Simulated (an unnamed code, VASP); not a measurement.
**NaInF3 in two plane-wave programs**

Aim: how closely do two programs agree when they are given the same cell, functional and k mesh? The cell is invented: As first built, before any earlier steps moved the atoms or strained the cell (in the runner's words): Na for Cs in the CsInF3 structure of space group Fm-3m. It may not be a known or stable phase. The two relaxations start from unlike cells of this crystal (the structure described is the unnamed code's start), so only their ends are compared.

Calculated with the unnamed code; plane waves, with VASP 6.6.1 beside it; r2SCAN.

**1. Starting point**

The structure is cubic, space group Fm-3m (No. 225). The conventional cell has a = 8.383 Å, b = 8.383 Å, c = 8.383 Å, α = 90.00°, β = 90.00°, γ = 90.00°. Nearest to Na lie 12 F at 2.97 Å. Nearest to In lie 6 F at 2.32 Å. In has 6 F at 1.87 Å nearest. Nearest to F lie 2 In at 1.87 to 2.32 Å. It derives from CsInF3. As first built, before any earlier steps moved the atoms or strained the cell (in the runner's words): Na for Cs in the CsInF3 structure of space group Fm-3m. Farther neighbours and most contacts between anions are not listed.

**2. VASP: relaxation of cell and atoms, r2SCAN**

The relaxed volume is the usual yardstick between codes: in a stiff, nearly cubic crystal its relative difference is about their pressure difference at one cell divided by the bulk modulus.

Lines of VASP's logs that name or quote its potential files are left out.

Contents of INCAR:

```
SYSTEM = NaInF3
PREC = Accurate
ENCUT = 660
EDIFF = 1E-07
NELM = 120
ISMEAR = 0
SIGMA = 0.03
LREAL = .FALSE.
ALGO = Normal
METAGGA = R2SCAN
LASPH = .TRUE.
NBANDS = 51
LORBIT = 11
LWAVE = .FALSE.
LCHARG = .FALSE.
ISIF = 3
IBRION = 2
NSW = 80
EDIFFG = -0.005
GGA_COMPAT = .FALSE.
NELMIN = 4
EFERMI = MIDGAP
LMIXTAU = .TRUE.
KPAR = 2
```

Contents of POSCAR:

```
NaInF3
1.0
    0.0000000000      4.5291164716      4.5291164716
    4.5291164716      0.0000000000      4.5291164716
    4.5291164716      4.5291164716      0.0000000000
Na In F
2 2 6
Direct
    0.2499999404      0.2499999404      0.2499999404
    0.7499999404      0.7499999404      0.7499999404
    0.4999999404      0.4999999404      0.4999999404
    0.9999999404      0.9999999404      0.9999999404
    0.2296061938      0.2296061938      0.7703936869
    0.2296061938      0.7703936869      0.7703936869
    0.7703936869      0.7703936869      0.2296061938
    0.2296061938      0.7703936869      0.2296061938
    0.7703936869      0.2296061938      0.7703936869
    0.7703936869      0.2296061938      0.2296061938
```

Contents of KPOINTS:

```
Automatic mesh
0
Gamma
4 4 4
0 0 0
```

PAW data sets: Na_pv, In_d and F (PBE family, release 64).

The run is started by

```
$ mpirun -np 2 vasp_std
```

Numbers of over 12 decimals in the logs are rounded to 6 here.

The program printed:

```text
[banner, memory and clock lines left out]
running    2 mpi-ranks, on    1 nodes
 distrk:  each k-point on    1 cores,    2 groups
 distr:  one band on    1 cores,    1 groups

 POSCAR found type information on POSCAR NaInF
 POSCAR found :  3 types and      10 ions
|                                                                             |
|               ----> ADVICE to this user running VASP <----                  |
|                                                                             |
|     You enforced a specific xc type in the INCAR file but a different       |
|     [... a line on the potential file left out ...]
|     I HOPE YOU KNOW WHAT YOU ARE DOING!                                     |
|                                                                             |

 LDA part: xc-table for (None), standard interpolation
 POSCAR, INCAR and KPOINTS ok, starting setup
 FFT: planning ... GRIDC
 FFT: planning ... GRID_SOFT
 FFT: planning ... GRID
 WAVECAR not read
 entering main loop
       N       E                     dE             d eps       ncg     rms          rms(c)
DAV:   1     0.123476100700E+04    0.12348E+04   -0.46477E+04   819   0.227E+03
DAV:   2     0.140410456129E+03   -0.10944E+04   -0.10245E+04   904   0.632E+02
DAV:   3    -0.101801989181E+03   -0.24221E+03   -0.23613E+03   948   0.280E+02
DAV:   4    -0.120054485401E+03   -0.18252E+02   -0.18050E+02   997   0.785E+01
DAV:   5    -0.120763772191E+03   -0.70929E+00   -0.70844E+00  1128   0.160E+01    0.156E+01
DAV:   6    -0.102562636814E+03    0.18201E+02   -0.11670E+01  1176   0.393E+01    0.921E+00
DAV:   7    -0.930248446033E+02    0.95378E+01   -0.22144E+00  1156   0.115E+01    0.284E+00
DAV:   8    -0.100664057077E+03   -0.76392E+01   -0.31275E+00   861   0.987E+00    0.388E+00
DAV:   9    -0.989825930210E+02    0.16815E+01   -0.65713E-01  1048   0.592E+00    0.133E+00
DAV:  10    -0.947651808254E+02    0.42174E+01   -0.11132E+00   952   0.650E+00    0.122E+00
DAV:  11    -0.945099889513E+02    0.25519E+00   -0.81636E-02  1076   0.218E+00    0.670E-01
DAV:  12    -0.963946120086E+02   -0.18846E+01   -0.91876E-01   816   0.546E+00    0.105E+00
DAV:  13    -0.957865970884E+02    0.60801E+00   -0.13810E-01   944   0.297E+00    0.741E-01
DAV:  14    -0.951455459234E+02    0.64105E+00   -0.51349E-01   816   0.482E+00    0.245E-01
[...]
DAV:  30    -0.952173100620E+02   -0.27371E-05   -0.52936E-06  1109   0.213E-02    0.222E-02
DAV:  31    -0.952173112832E+02   -0.12212E-05   -0.75949E-07   948   0.534E-03    0.203E-02
DAV:  32    -0.952173108223E+02    0.46087E-06   -0.14020E-07   642   0.393E-03    0.181E-02
DAV:  33    -0.952173104558E+02    0.36652E-06   -0.26069E-07   644   0.399E-03    0.161E-02
DAV:  34    -0.952173098714E+02    0.58439E-06   -0.32832E-07   772   0.480E-03    0.153E-02
DAV:  35    -0.952173100552E+02   -0.18375E-06   -0.64111E-08   532   0.205E-03    0.151E-02
DAV:  36    -0.952173098500E+02    0.20521E-06   -0.37091E-08   529   0.233E-03    0.143E-02
DAV:  37    -0.952173098534E+02   -0.33851E-08   -0.13759E-07   572   0.218E-03
   1 F= -.95217310E+02 E0= -.95217310E+02  d E =-.952173E+02
[...]
2 F= -.95217342E+02 E0= -.95217342E+02  d E =-.322118E-04
[...]
3 F= -.95217343E+02 E0= -.95217343E+02  d E =-.332062E-04
 curvature:  -0.47 expect dE=-0.429E-05 dE for cont linesearch -0.317E-08
 trial: gam= 0.16340 g(F)=  0.869E-05 g(S)=  0.509E-06 ort =-0.641E-06 (trialstep = 0.996E+00)
 search vector abs. value=  0.106E-04
 bond charge predicted
       N       E                     dE             d eps       ncg     rms          rms(c)
DAV:   1    -0.952173913277E+02   -0.48203E-04   -0.36266E-03   887   0.443E-01    0.529E-02
DAV:   2    -0.952173477267E+02    0.43601E-04   -0.19641E-04   852   0.922E-02    0.162E-02
DAV:   3    -0.952173439762E+02    0.37504E-05   -0.15487E-05  1089   0.376E-02    0.628E-03
DAV:   4    -0.952173458581E+02   -0.18818E-05   -0.53759E-06  1022   0.222E-02    0.309E-03
DAV:   5    -0.952173475056E+02   -0.16476E-05   -0.13627E-06  1097   0.891E-03    0.138E-03
DAV:   6    -0.952173479312E+02   -0.42554E-06   -0.21481E-07   686   0.319E-03    0.102E-03
DAV:   7    -0.952173481162E+02   -0.18498E-06   -0.71370E-08   505   0.190E-03    0.404E-04
DAV:   8    -0.952173481810E+02   -0.64798E-07   -0.59379E-08   502   0.155E-03
   4 F= -.95217348E+02 E0= -.95217348E+02  d E =-.512144E-05
 trial-energy change:   -0.000005  1 .order   -0.000007   -0.000009   -0.000006
 step:   2.5888(harm=  2.5888)  dis= 0.00061  next Energy=   -95.217355 (dE=-0.118E-04)
 reached required accuracy - stopping structural energy minimisation
```

From OUTCAR (step 2):

```text
ion  position               nearest neighbor table
   1  0.250  0.250  0.250-
   2  0.750  0.750  0.750-
   3  0.500  0.500  0.500-   6 2.45   7 2.45   9 2.45   8 2.45   5 2.45  10 2.45
   4  1.000  1.000  1.000-   5 2.08   8 2.08  10 2.08   6 2.08   9 2.08   7 2.08
   5  0.230  0.230  0.770-   4 2.08   3 2.45
   6  0.230  0.770  0.770-   4 2.08   3 2.45
   7  0.770  0.770  0.230-   4 2.08   3 2.45
   8  0.230  0.770  0.230-   4 2.08   3 2.45
   9  0.770  0.230  0.770-   4 2.08   3 2.45
  10  0.770  0.230  0.230-   4 2.08   3 2.45

  LATTYP: Found a face centered cubic cell.
 ALAT       =     9.0582329432

 Subroutine GETGRP returns: Found 48 space group operations
 (whereof 48 operations were pure point group operations)

The static configuration has the point symmetry O_h .

 Found      8 irreducible k-points:

   k-points           NKPTS =      8   k-points in BZ     NKDIM =      8   number of bands    NBANDS=     51

   dimension x,y,z NGX =    54 NGY =   54 NGZ =   54
   dimension x,y,z NGXF=   108 NGYF=  108 NGZF=  108

   ENCUT  =  660.0 eV  48.51 Ry    6.96 a.u.  13.42 13.42 13.42*2*pi/ulx,y,z

   NELECT =      82.0000    total number of electrons

 k-points in reciprocal lattice and weights: Automatic mesh
   0.00000000  0.00000000  0.00000000       0.016
   0.25000000  0.00000000  0.00000000       0.125
   0.50000000  0.00000000  0.00000000       0.062
   0.25000000  0.25000000  0.00000000       0.094
   0.50000000  0.25000000  0.00000000       0.375
  -0.25000000  0.25000000  0.00000000       0.188
   0.50000000  0.50000000  0.00000000       0.047
  -0.25000000  0.50000000  0.25000000       0.094

 average (electrostatic) potential at core
       1 -53.6825       2 -53.6825       3-103.6506       4-104.3048       5 -82.1029
       6 -82.1029       7 -82.1029       8 -82.1029       9 -82.1029      10 -82.1029

 E-fermi :   2.9650

 k-point     1 :       0.0000    0.0000    0.0000
  band No.  band energies     occupation
    ...
     37      -2.5105      2.00000
     38      -2.5105      2.00000
     39      -2.4915      2.00000
     40      -2.4915      2.00000
     41       0.2808      2.00000
     42       4.9734      0.00000
     43       6.8457      0.00000
     44       6.8457      0.00000
     45       6.8457      0.00000
     46       6.8764      0.00000
    ...

 k-point     2 :       0.2500    0.0000    0.0000
  band No.  band energies     occupation
    ...
     37      -2.7547      2.00000
     38      -2.5539      2.00000
     39      -2.5439      2.00000
     40      -2.5439      2.00000
     41       0.9126      2.00000
     42       4.5574      0.00000
     43       6.1319      0.00000
     44       6.9196      0.00000
     45       6.9706      0.00000
     46       6.9706      0.00000
    ...

 k-point     3 :       0.5000    0.0000    0.0000
  band No.  band energies     occupation
    ...
     37      -2.8239      2.00000
     38      -2.6128      2.00000
     39      -2.5915      2.00000
     40      -2.5915      2.00000
     41       1.6860      2.00000
     42       3.8298      0.00000
     43       5.9243      0.00000
     44       6.9174      0.00000
     45       7.1049      0.00000
     46       7.1049      0.00000
    ...

  Total       -0.0014076     -0.0014076     -0.0014076     -0.0000000     -0.0000000      0.0000000
  in kB       -0.0121511     -0.0121511     -0.0121511     -0.0000000     -0.0000000      0.0000000
  external PRESSURE =      -0.0121511 kB  Pullay stress =       0.0000000 kB

  energy-cutoff  :      660.00
  volume of cell :      185.60
      direct lattice vectors                 reciprocal lattice vectors
    -0.000000000  4.527431468  4.527431468    -0.110437895  0.110437895  0.110437895
     4.527431468 -0.000000000  4.527431468     0.110437895 -0.110437895  0.110437895
     4.527431468  4.527431468  0.000000000     0.110437895  0.110437895 -0.110437895

 POSITION                                       TOTAL-FORCE (eV/Angst)
 -----------------------------------------------------------------------------------
      2.26372      2.26372      2.26372         0.000000     -0.000000     -0.000000
      6.79115      6.79115      6.79115        -0.000000     -0.000000     -0.000000
      4.52743      4.52743      4.52743         0.000000     -0.000000     -0.000000
      9.05486      9.05486      9.05486         0.000000     -0.000000     -0.000000
      4.52743      4.52743      2.07911        -0.000000     -0.000000      0.003743
      6.97575      4.52743      4.52743        -0.003743     -0.000000     -0.000000
      4.52743      4.52743      6.97575         0.000000     -0.000000     -0.003743
      4.52743      2.07911      4.52743         0.000000      0.003743     -0.000000
      4.52743      6.97575      4.52743         0.000000     -0.003743     -0.000000
      2.07911      4.52743      4.52743         0.003743     -0.000000     -0.000000
 -----------------------------------------------------------------------------------
    total drift:                                0.006687      0.006687      0.006687

  FREE ENERGIE OF THE ION-ELECTRON SYSTEM (eV)
  ---------------------------------------------------
  free  energy   TOTEN  =       -95.2173481810 eV

  energy  without entropy=      -95.2173481810  energy(sigma->0) =      -95.21734818

 reached required accuracy - stopping structural energy minimisation

 total charge
# of ion       s       p       d       tot
------------------------------------------
    1        0.010   5.955   0.000   5.966
    2        0.010   5.955   0.000   5.966
    3        1.145   0.193   9.891  11.228
    4        0.590   0.629  10.119  11.338
    5        1.742   4.364   0.000   6.105
    6        1.742   4.364   0.000   6.105
    7        1.742   4.364   0.000   6.105
    8        1.742   4.364   0.000   6.105
    9        1.742   4.364   0.000   6.105
   10        1.742   4.364   0.000   6.105
--------------------------------------------------
tot         12.204  38.915  20.009  71.129

[... 3 further parts left out ...]
```

The gap is read on the k-mesh alone, so it is an upper bound where the band edges lie off the mesh. The run keeps the 48 symmetry operations of its start, so it cannot find a distortion of lower symmetry.

(Part 1 of 2 ends here.)

[Lines on the potential files, build, host, timing and source positions are cut from VASP's logs without a mark.]

[Logs are printed without paths, hosts, clocks, repeated set-up lines and the standing remarks that a program may print on its own settings, such as how far it seeks lower states.]

[Hosts, paths, dates, database ids (printed as entryN), source tags and the programs' standing remarks are cut or masked in the printed files.]

[VASP runs that did not converge can be left out without a line of their own.]
